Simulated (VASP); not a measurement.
Method: LDA (Ceperley-Alder, Perdew-Zunger), VASP's LDA PAW potentials (set 64) (plane waves; VASP).

VASP input:

POSCAR:
```
CdTe
1.0
  4.5335225255   0.0000000000   0.0000000000
  0.0000000000   4.5335225255   0.0000000000
  0.0000000000   0.0000000000   6.4381792081
Cd Te
2 2
Direct
  0.0000000000   0.0000000000   0.0000000000
  0.5000000000   0.5000000000   0.5000000000
  0.5000000000   0.0000000000   0.2500000000
  0.0000000000   0.5000000000   0.7500000000
```

### KPOINTS
```
kpoints
0
gamma
5 5 4
```

INCAR:
```
SYSTEM  =  CdTe
PREC  =  Accurate; ENCUT  =  500; LREAL  =  .False.
LASPH  =  .True.
EDIFF  =  1E-6; NELM  =  100; ALGO  =  Normal
LMAXMIX  =  4
ISMEAR  =  0; SIGMA  =  0.05
IBRION  =  2; NSW  =  30; ISIF  =  3
EDIFFG  =  -0.01
LWAVE  =  .False.; LCHARG  =  .False.
LATTICE_CONSTRAINTS  =  .FALSE. .FALSE. .TRUE.
```

POTCAR, in this order: Cd Te (LDA.64 set). Program: vasp_std.

The resulting files:

OSZICAR:
```
       N       E                     dE             d eps       ncg     rms          rms(c)
DAV:   1     0.227518099680E+03    0.22752E+03   -0.16260E+04   792   0.139E+03
DAV:   2    -0.984357260329E+00   -0.22850E+03   -0.22334E+03   894   0.333E+02
DAV:   3    -0.124319588173E+02   -0.11448E+02   -0.11421E+02   924   0.760E+01
DAV:   4    -0.125744687663E+02   -0.14251E+00   -0.14249E+00  1006   0.765E+00
DAV:   5    -0.125762964867E+02   -0.18277E-02   -0.18276E-02   932   0.822E-01    0.874E+00
DAV:   6    -0.121334942714E+02    0.44280E+00   -0.10616E+00   898   0.113E+01    0.681E+00
DAV:   7    -0.120937191129E+02    0.39775E-01   -0.36557E-01   840   0.340E+00    0.224E+00
DAV:   8    -0.120887809828E+02    0.49381E-02   -0.36532E-02   852   0.224E+00    0.800E-01
DAV:   9    -0.120883789881E+02    0.40199E-03   -0.38232E-03   906   0.644E-01    0.224E-01
DAV:  10    -0.120882420862E+02    0.13690E-03   -0.53014E-04   858   0.227E-01    0.768E-02
DAV:  11    -0.120882396417E+02    0.24445E-05   -0.22579E-04   846   0.143E-01    0.252E-02
DAV:  12    -0.120882372620E+02    0.23797E-05   -0.23306E-05   870   0.529E-02    0.159E-02
DAV:  13    -0.120882379879E+02   -0.72590E-06   -0.34994E-06   814   0.873E-03
   1 F= -.12088238E+02 E0= -.12088238E+02  d E =-.120882E+02
       N       E                     dE             d eps       ncg     rms          rms(c)
DAV:   1    -0.120886574068E+02   -0.42014E-03   -0.12040E-02   834   0.105E+00    0.144E-01
DAV:   2    -0.120883371359E+02    0.32027E-03   -0.91118E-04   888   0.398E-01    0.522E-02
DAV:   3    -0.120882942286E+02    0.42907E-04   -0.84086E-05   846   0.773E-02    0.409E-02
DAV:   4    -0.120882820603E+02    0.12168E-04   -0.15447E-05   858   0.336E-02    0.666E-03
DAV:   5    -0.120882813502E+02    0.71012E-06   -0.29212E-06   698   0.198E-02
   2 F= -.12088281E+02 E0= -.12088281E+02  d E =-.433624E-04
```

OUTCAR:
```
------------------------ aborting loop because EDIFF is reached ----------------------------------------
  FORCE on cell =-STRESS in cart. coord.  units (eV):
  Direction    XX          YY          ZZ          XY          YZ          ZX
  --------------------------------------------------------------------------------------
  Total        0.1107951      0.1107951     -0.0237935      0.0000000      0.0000000      0.0000000
  in kB        1.3427772      1.3427772     -0.2883641      0.0000000      0.0000000      0.0000000
  external PRESSURE =       0.7990634 kB  Pullay stress =       0.0000000 kB
  volume of cell :      132.20
      direct lattice vectors                 reciprocal lattice vectors
     4.533522525  0.000000000  0.000000000     0.220579030  0.000000000  0.000000000
     0.000000000  4.533522525  0.000000000     0.000000000  0.220579030  0.000000000
     0.000000000  0.000000000  6.432143247     0.000000000  0.000000000  0.155469174
  FREE ENERGIE OF THE ION-ELECTRON SYSTEM (eV)
  ---------------------------------------------------
  free  energy   TOTEN  =       -12.0882813502 eV

  energy  without entropy=      -12.0882813502  energy(sigma->0) =      -12.08828135

 reached required accuracy - stopping structural energy minimisation
```
(Selected blocks of OUTCAR.)

File CONTCAR:
```
CdTe
   1.00000000000000
     4.5335225254999996    0.0000000000000000    0.0000000000000000
     0.0000000000000000    4.5335225254999996    0.0000000000000000
     0.0000000000000000    0.0000000000000000    6.4321432474129994
  Cd              Te
     2     2
Direct
     0.0000000000000000    1.0000000000000000    0.0000000000000000
     0.5000000000000000    0.5000000000000000    0.5000000000000000
     0.5000000000000000    0.0000000000000000    0.2500000000000000
     1.0000000000000000    0.5000000000000000    0.7500000000000000
```

The compound is CdTe in the zinc blende structure. This cell stands for a film (bulk, without surfaces) held at a nominal in-plane strain of +0 % and +0 %; only c was relaxed. Unstrained zinc blende is cubic, with c = √2 a in this cell. The slightly longer c and the leftover in-plane stress are numerical residues of the k-mesh, the fixed in-plane lattice constant and the loose stop, not a real tetragonal distortion. Symmetry was kept, so distortions that lower it aren't found.
